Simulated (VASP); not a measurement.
OSZICAR of a VASP run on Ir:

File OSZICAR:
```
       N       E                     dE             d eps       ncg     rms          rms(c)
DAV:   1     0.572614682532E+04    0.57261E+04   -0.21290E+05  2760   0.136E+03
DAV:   2    -0.120911905186E+03   -0.58471E+04   -0.56739E+04  2760   0.482E+02
DAV:   3    -0.560827391043E+03   -0.43992E+03   -0.38639E+03  3448   0.122E+02
DAV:   4    -0.602012239902E+03   -0.41185E+02   -0.39119E+02  4016   0.334E+01
DAV:   5    -0.603551219593E+03   -0.15390E+01   -0.14975E+01  3696   0.566E+00    0.101E+02
DAV:   6    -0.571304000411E+03    0.32247E+02   -0.71908E+01  3376   0.218E+01    0.402E+01
DAV:   7    -0.566279923596E+03    0.50241E+01   -0.22653E+01  3864   0.113E+01    0.120E+01
DAV:   8    -0.565965271334E+03    0.31465E+00   -0.41281E-01  3783   0.125E+00    0.252E+00
DAV:   9    -0.565927789171E+03    0.37482E-01   -0.11976E-01  3168   0.100E+00    0.147E-01
DAV:  10    -0.565928518784E+03   -0.72961E-03   -0.33243E-03  4246   0.118E-01    0.117E-01
DAV:  11    -0.565928612658E+03   -0.93874E-04   -0.25976E-04  3919   0.336E-02    0.331E-03
DAV:  12    -0.565928613291E+03   -0.63311E-06   -0.69266E-06  3716   0.358E-03    0.289E-03
DAV:  13    -0.565928611349E+03    0.19423E-05   -0.44208E-07  2272   0.863E-04    0.888E-04
DAV:  14    -0.565928611414E+03   -0.64698E-07   -0.65633E-08  1832   0.639E-04
   1 F= -.56592861E+03 E0= -.56594632E+03  d E =0.531138E-01
 Found     1 degrees of freedom:
       N       E                     dE             d eps       ncg     rms          rms(c)
DAV:   1    -0.565926128842E+03    0.24825E-02   -0.93765E-01  4204   0.134E+00    0.112E-01
DAV:   2    -0.565927345068E+03   -0.12162E-02   -0.12178E-02  5134   0.247E-01    0.145E-01
DAV:   3    -0.565927289781E+03    0.55287E-04   -0.71849E-04  6216   0.832E-02    0.900E-02
DAV:   4    -0.565927244507E+03    0.45274E-04   -0.92563E-05  6104   0.312E-02    0.837E-02
DAV:   5    -0.565927219822E+03    0.24685E-04   -0.21350E-04  6360   0.446E-02    0.718E-02
DAV:   6    -0.565927177438E+03    0.42384E-04   -0.14728E-04  6656   0.465E-02    0.282E-02
DAV:   7    -0.565927171168E+03    0.62698E-05   -0.37498E-05  6648   0.243E-02    0.124E-02
DAV:   8    -0.565927170151E+03    0.10177E-05   -0.62595E-06  6463   0.932E-03    0.755E-03
DAV:   9    -0.565927169676E+03    0.47480E-06   -0.17250E-06  6448   0.543E-03    0.422E-03
DAV:  10    -0.565927169624E+03    0.51856E-07   -0.91547E-07  5560   0.296E-03
   2 F= -.56592717E+03 E0= -.56594486E+03  d E =0.530689E-01
       N       E                     dE             d eps       ncg     rms          rms(c)
DAV:   1    -0.565923300836E+03    0.38688E-02   -0.33371E+00  4148   0.238E+00    0.255E-01
DAV:   2    -0.565928010504E+03   -0.47097E-02   -0.47428E-02  5493   0.502E-01    0.314E-01
DAV:   3    -0.565927625879E+03    0.38463E-03   -0.25867E-03  6408   0.186E-01    0.176E-01
DAV:   4    -0.565927426264E+03    0.19961E-03   -0.52207E-04  6312   0.794E-02    0.161E-01
DAV:   5    -0.565927351895E+03    0.74369E-04   -0.77497E-04  6480   0.911E-02    0.139E-01
DAV:   6    -0.565927211935E+03    0.13996E-03   -0.55200E-04  6632   0.899E-02    0.632E-02
DAV:   7    -0.565927174531E+03    0.37405E-04   -0.15503E-04  6656   0.509E-02    0.219E-02
DAV:   8    -0.565927172952E+03    0.15786E-05   -0.30630E-05  6495   0.197E-02    0.173E-02
DAV:   9    -0.565927169858E+03    0.30936E-05   -0.97509E-06  6672   0.129E-02    0.761E-03
DAV:  10    -0.565927169886E+03   -0.27692E-07   -0.31479E-06  6304   0.632E-03    0.555E-03
DAV:  11    -0.565927169612E+03    0.27422E-06   -0.10294E-06  5776   0.440E-03    0.276E-03
DAV:  12    -0.565927169551E+03    0.60449E-07   -0.15831E-07  2454   0.192E-03
   3 F= -.56592717E+03 E0= -.56594486E+03  d E =0.530688E-01
```

Which electronic solver shows in the log?

It is blocked Davidson (ALGO = Normal, or the opening steps of other solvers). The INCAR had ALGO = Normal.

Can the final energy be trusted as converged?

Self-consistency was reached. It stopped with EDIFF = 1E-7, NELM = 100 (PBE GGA, plane waves, VASP's PBE PAW potentials (set 64)).

The cell is a supercell, built from Ir (fcc).
